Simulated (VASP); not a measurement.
A 63-atom supercell of GaAs (zinc blende) holds Ga vacancy in charge state -1. It is relaxed twice, once without spin polarisation (0 μB) and once with the total moment held at 2 μB. Computed with PBE GGA, VASP's PBE PAW potentials (set 64) (plane waves; VASP). Numerical set-up: PREC = Normal, LREAL = Auto, ISYM = 0, NELECT = 254.0, EDIFF = 1E-5, 400 eV cut-off, 1×1×1 Γ-centred mesh, Gaussian smearing of 0.050 eV, potentials Ga As.

The cell is charged, with a uniform compensating background. The supercell is sampled at Γ alone, which is coarse: total energies, pressure and levels can be off, energies of defects by several tenths of an eV.

Question: Which spin state lies lower, and by how much?

Answer: The state with 2 μB lies lower, by 0.03 eV. That is too little to settle the order: the run without spin polarisation has partly filled levels, with a smearing term (TS) of 0.08 eV, and sampling at Γ alone adds its own error.

The cell is a supercell with a defect, built from GaAs (zinc blende).
